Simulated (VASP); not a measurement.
# LiW3N3 in VASP: settings compared, part 2 of 3

VASP 6.6.1. Earlier steps stand in the parts before.

## Step 3: Single point, PBE (11.42 Å³/atom)

This run uses another cell than the first one, of 11.42 Å³/atom.

Contents of INCAR:

```
PREC = Accurate
ENCUT = 520
EDIFF = 1E-6
ISMEAR = 0
SIGMA = 0.1
LREAL = F
LASPH = T
NELM = 60
ALGO = Normal
ISIF = 2
LWAVE = F
LCHARG = T
GGA = PE
LELF = T
LVHAR = T
NBANDS = 39
```

Contents of KPOINTS:

```
Automatic mesh
0
Gamma
  10 10 10
```

Contents of POSCAR:

```
LiW3N3
1.0
    4.3075115757      0.0000000000      0.0000000000
    0.0000000000      4.3075115757      0.0000000000
    0.0000000000      0.0000000000      4.3075115757
Li W N
1 3 3
Direct
    0.0000000000      0.0000000000      0.0000000000
    0.0000000000      0.5000000000      0.5000000000
    0.5000000000      0.0000000000      0.5000000000
    0.5000000000      0.5000000000      0.0000000000
    0.5000000000      0.0000000000      0.0000000000
    0.0000000000      0.5000000000      0.0000000000
    0.0000000000      0.0000000000      0.5000000000
```

Potentials or basis: VASP PAW PBE potentials, release 64 (Li_sv, W_sv, N).

Run with:

```sh
> cat potpaw_PBE.64/Li_sv/POTCAR potpaw_PBE.64/W_sv/POTCAR potpaw_PBE.64/N/POTCAR > POTCAR
> mpirun -np 1 vasp_std > vasp.out
```

Wall time 55 s (1 thread of Intel Xeon 6975P-C (Granite Rapids), shared host); peak memory 0.26 GiB.

It converged, with:

```yaml
Free_energy: -69.0285 eV
Band_gap_on_the_k_mesh: zero (bands 30 and 31 overlap by 2.62 eV)
```

Levels at points of the mesh, in eV from the Fermi level:
| k point | band 28 | band 29 | band 30 | band 31 | band 32 | band 33 |
| --- | --- | --- | --- | --- | --- | --- |
| (0.00, 0.00, 0.00) | -2.49 | -2.49 | -0.40 | -0.40 | -0.40 | 1.04 |
| (0.50, 0.00, 0.00) | -1.27 | -1.23 | -1.23 | -0.43 | 0.72 | 0.72 |
| (0.50, 0.50, 0.00) | -1.82 | -1.82 | 0.53 | 0.54 | 1.33 | 1.33 |
| (0.50, 0.50, 0.50) | -2.43 | -0.52 | 1.90 | 1.90 | 1.90 | 2.39 |

Caveat: the cutoff is under 1.25 times the usual one of these potentials, so pressure, stress and relaxed cells hold a basis-set (Pulay) error; spin-orbit coupling is left out, which moves the levels of the heavy elements.

## Step 4: Single point, PBE

This run uses another cell than the first one, of 10.38 Å³/atom.

Contents of INCAR:

```
  PREC = Accurate
  ENCUT = 520
  EDIFF = 1E-7
  ISMEAR = 0
  SIGMA = 0.2
  LREAL = F
  LASPH = T
  NELM = 80
  ALGO = Normal
  ISIF = 2
  LWAVE = F
  LCHARG = F
  GGA = PE
  NBANDS = 39
```

Contents of KPOINTS:

```
Automatic mesh
0
Gamma
  6 6 6
```

Contents of POSCAR:

```
LiW3N3
1.0
    4.1732510817      0.0000610103      0.0000158184
    0.0000599930      4.1732132545      0.0000312534
    0.0000153784      0.0000313602      4.1732196354
Li W N
1 3 3
Direct
    0.0000011498      0.0000002443      0.0000018408
   -0.0000085562      0.5000047989      0.4999997716
    0.5000018582     -0.0000118751      0.5000012117
    0.5000010973      0.5000012218     -0.0000025394
    0.4999979700      0.0000036283     -0.0000022131
    0.0000047708      0.4999992521      0.0000024089
    0.0000017100      0.0000027298      0.4999995195
```

Potentials or basis: VASP PAW PBE potentials, release 64 (Li_sv, W_sv, N).

Run with:

```sh
> cat potpaw_PBE.64/Li_sv/POTCAR potpaw_PBE.64/W_sv/POTCAR potpaw_PBE.64/N/POTCAR > POTCAR
> mpirun -np 1 vasp_std > vasp.out
```

OUTCAR:

```text
PREC = Accurate
   ENCUT = 520
   EDIFF = 1E-7
   ISMEAR = 0
   LREAL = F
   LASPH = T
   NELM = 80
   ISIF = 2
   GGA = PE

 ion  position               nearest neighbor table
   1  0.000  0.000  0.000-   7 2.09   6 2.09   6 2.09   5 2.09   7 2.09   5 2.09   2 2.95   4 2.95
                             4 2.95   2 2.95   3 2.95   3 2.95   2 2.95   3 2.95   3 2.95   2 2.95
   2  1.000  0.500  0.500-   7 2.09   6 2.09   7 2.09   6 2.09   3 2.95   1 2.95   4 2.95   1 2.95
                             4 2.95   1 2.95   1 2.95   3 2.95   4 2.95   4 2.95   3 2.95   3 2.95
   3  0.500  1.000  0.500-   5 2.09   5 2.09   7 2.09   7 2.09   2 2.95   4 2.95   4 2.95   1 2.95
                             1 2.95   1 2.95   1 2.95   4 2.95   2 2.95   2 2.95   4 2.95   2 2.95
   4  0.500  0.500  1.000-   5 2.09   6 2.09   5 2.09   6 2.09   3 2.95   1 2.95   2 2.95   1 2.95
                             3 2.95   2 2.95   3 2.95   2 2.95   2 2.95   3 2.95   1 2.95   1 2.95
   5  0.500  0.000  1.000-   3 2.09   4 2.09   1 2.09   4 2.09   3 2.09   1 2.09
   6  0.000  0.500  0.000-   2 2.09   1 2.09   4 2.09   1 2.09   2 2.09   4 2.09
   7  0.000  0.000  0.500-   2 2.09   1 2.09   2 2.09   1 2.09   3 2.09   3 2.09

  LATTYP: Found a simple monoclinic cell.
 ALAT       =     4.1732510822
 B/A-ratio  =     0.9999924647
 C/A-ratio  =     1.4141866503
 COS(beta)  =    -0.7070997346

  Lattice vectors:

 A1 = (   4.1732510817,   0.0000610103,   0.0000158184)
 A2 = (  -0.0000153784,  -0.0000313602,  -4.1732196354)
 A3 = (  -4.1731910887,   4.1731522442,   0.0000154350)

Analysis of symmetry for initial positions (statically):
=====================================================================
 Subroutine PRICEL returns:
 Original cell was already a primitive cell.

 Routine SETGRP: Setting up the symmetry group for a
 simple monoclinic supercell.

 Subroutine GETGRP returns: Found  2 space group operations
 (whereof  2 operations were pure point group operations)
 out of a pool of  4 trial point group operations.

The static configuration has the point symmetry C_1h.

Analysis of symmetry for dynamics (positions and initial velocities):
=====================================================================
 Subroutine PRICEL returns:
 Original cell was already a primitive cell.

 Routine SETGRP: Setting up the symmetry group for a
 simple monoclinic supercell.

 Subroutine GETGRP returns: Found  2 space group operations
 (whereof  2 operations were pure point group operations)
 out of a pool of  4 trial point group operations.

The dynamic configuration has the point symmetry C_1h.

 Subroutine INISYM returns: Found  2 space group operations
 (whereof  2 operations are pure point group operations),
 and found     1 'primitive' translations

----------------------------------------------------------------------------------------

                                     Primitive cell

  volume of cell :      72.6802

  direct lattice vectors                    reciprocal lattice vectors
     4.173251082  0.000061010  0.000015818     0.239621336 -0.000003445 -0.000000883
     0.000059993  4.173213255  0.000031253    -0.000003503  0.239623508 -0.000001801
     0.000015378  0.000031360  4.173219635    -0.000000908 -0.000001795  0.239623142

  length of vectors
     4.173251082  4.173213255  4.173219636     0.239621336  0.239623508  0.239623142

  position of ions in fractional coordinates (direct lattice)
     0.000001150  0.000000244  0.000001841
     0.999991444  0.500004799  0.499999772
[... 70 lines left out ...]
   number of dos      NEDOS =    301   number of ions     NIONS =      7
   total plane-waves  NPLWV =  32768
   dimension x,y,z NGX =    32 NGY =   32 NGZ =   32
   dimension x,y,z NGXF=    64 NGYF=   64 NGZF=   64
   ions per type =               1   3   3
   NGX,Y,Z   is equivalent  to a cutoff of  12.75, 12.75, 12.75 a.u.
   NGXF,Y,Z  is equivalent  to a cutoff of  25.50, 25.50, 25.50 a.u.
 SYSTEM =  unknown system
   PREC   = accura    normal or accurate (medium, high low for compatibility)
   ISTART =      0    job   : 0-new  1-cont  2-samecut
   ICHARG =      2    charge: 1-file 2-atom 10-const
   ISPIN  =      1    spin polarized calculation?
   LNONCOLLINEAR =      F non collinear calculations
   LSORBIT =      F    spin-orbit coupling
   LASPH  =      T    aspherical Exc in radial PAW
   ENCUT  =  520.0 eV  38.22 Ry    6.18 a.u.   7.76  7.76  7.76*2*pi/ulx,y,z
   NELM   =     80;   NELMIN=  2; NELMDL= -5     # of ELM steps
   EDIFF  = 0.1E-06   stopping-criterion for ELM
   LREAL  =      F    real-space projection
   EDIFFG = 0.1E-05   stopping-criterion for IOM
   NSW    =      0    number of steps for IOM
   IBRION =     -1    ionic relax: 0-MD 1-quasi-New 2-CG
   NFREE  =      0    steps in history (QN), initial steepest desc. (CG)
   ISIF   =      2    stress and relaxation
   ISYM   =      2    0-nonsym 1-usesym 2-fastsym
   POTIM  = 0.5000    time-step for ionic-motion
   TEBEG  =    0.0;   TEEND  =   0.0 temperature during run
   PSTRESS=    0.0 pullay stress
   NELECT =      60.0000    total number of electrons
   NUPDOWN=      -1.0000    fix difference up-down
   EMIN   =  10.00;   EMAX   =-10.00  energy-range for DOS
   EFERMI =   0.00;   METHOD = LEGACY
   ISMEAR =     0;   SIGMA  =   0.20  broadening in eV -4-tet -1-fermi 0-gaus
   EFERMI_NEDOS =   21; number of points for ismear=-14 and -15
   IALGO  =     38    algorithm
   IMIX   =      4    mixing-type and parameters
     AMIX     =   0.40;   BMIX     =  1.00
     AMIX_MAG =   1.60;   BMIX_MAG =  1.00
  volume/ion in A,a.u.               =      10.38        70.07
  Fermi-wavevector in a.u.,A,eV,Ry     =   1.535747  2.902142 32.089616  2.358520
  Thomas-Fermi vector in A             =   2.642493
   LORBIT       =      0    0 simple, 1 ext, 2 COOP (PROOUT), +10 PAW based schemes
   GGA     = PE    functional components
   LHFCALC =     F    Hartree Fock is set to
   AEXX    =    0.0000 exact exchange contribution
   IVDW    =     0    specifies the selected vdW correction
   LEPSILON=     F    determine dielectric tensor
   LRPA    =     F    only Hartree local field effects (RPA)
 non-spin polarized calculation
 Gauss-broadening in eV      SIGMA  =   0.20
  energy-cutoff  :      520.00
  volume of cell :       72.68
 maximum number of plane-waves:      1980
   NGX = 15   NGY = 15   NGZ = 15

 number of electron      59.9999991 magnetization

 Free energy of the ion-electron system (eV)
  ---------------------------------------------------
  ext. energy  EPLUGINS =         0.00000000
  ---------------------------------------------------
  free energy    TOTEN  =       -69.61964682 eV

  energy without entropy =      -69.58176515  energy(sigma->0) =      -69.60070599

 E-fermi :  10.5459     XC(G=0): -13.1370

 val. band max:       10.3962167807   @ k =  -0.1667   0.1667   0.5000
 cond. band min:      10.5982157379   @ k =   0.3333   0.1667   0.5000
 fundamental gap:      0.2019989573
 Fermi energy:        10.5458925224

 k-point     1 :       0.0000    0.0000    0.0000
  band No.  band energies     occupation
      1     -64.4148      2.00000
      2     -64.3455      2.00000
      3     -64.3454      2.00000
      4     -35.3455      2.00000
      5     -28.9537      2.00000
      6     -28.9536      2.00000
[... 997 lines left out ...]
     38      14.2482      0.00000
     39      15.4977      0.00000

 [... further k-points ...]

------------------------ aborting loop because EDIFF is reached ----------------------------------------

  FORCE on cell =-STRESS in cart. coord.  units (eV):
  Direction    XX          YY          ZZ          XY          YZ          ZX
  --------------------------------------------------------------------------------------
  -------------------------------------------------------------------------------------
  Total        0.4406991      0.4433329      0.4427698     -0.0022034      0.0000066      0.0000033
  in kB        9.7148560      9.7729165      9.7605048     -0.0485723      0.0001464      0.0000724
  external PRESSURE =       9.7494258 kB  Pullay stress =       0.0000000 kB

 VOLUME and BASIS-vectors are now :
 -----------------------------------------------------------------------------
  energy-cutoff  :      520.00
  volume of cell :       72.68
      direct lattice vectors                 reciprocal lattice vectors
     4.173251082  0.000061010  0.000015818     0.239621336 -0.000003445 -0.000000883
     0.000059993  4.173213255  0.000031253    -0.000003503  0.239623508 -0.000001801
     0.000015378  0.000031360  4.173219635    -0.000000908 -0.000001795  0.239623142

 POSITION                                       TOTAL-FORCE (eV/Angst)
 -----------------------------------------------------------------------------------
      0.00000      0.00000      0.00001        -0.000009      0.000032      0.000000
      4.17325      2.08670      2.08664         0.000190     -0.000258     -0.000000
      2.08670      4.17321      2.08665        -0.000103      0.000231      0.000000
      2.08668      2.08667      4.17323         0.000120      0.000029      0.000000
      2.08663      0.00008      4.17322         0.000092     -0.000117     -0.000000
      0.00005      2.08660      0.00003        -0.000274      0.000026     -0.000000
      0.00001      0.00003      2.08661        -0.000016      0.000057      0.000000
 -----------------------------------------------------------------------------------
    total drift:                                0.000044      0.000022      0.005947

  FREE ENERGIE OF THE ION-ELECTRON SYSTEM (eV)
  ---------------------------------------------------
  free  energy   TOTEN  =       -69.6196468195 eV

  energy  without entropy=      -69.5817651534  energy(sigma->0) =      -69.60070599
```

It took 83 s on 1 thread of Intel Xeon 6975P-C (Granite Rapids), shared host; peak memory 0.31 GiB.

Results:

| Item | Value |
| --- | --- |
| Free energy | -69.6196 eV |
| Band gap on the k mesh | zero (bands 30 and 31 overlap by 3.05 eV) |

Caveat: the cutoff is under 1.25 times the usual one of these potentials, so pressure, stress and relaxed cells hold a basis-set (Pulay) error; spin-orbit coupling is left out, which moves the levels of the heavy elements.

[end of part 2 of 3]

The gap in the log of VASP goes by the Fermi energy; the results here count the filled bands.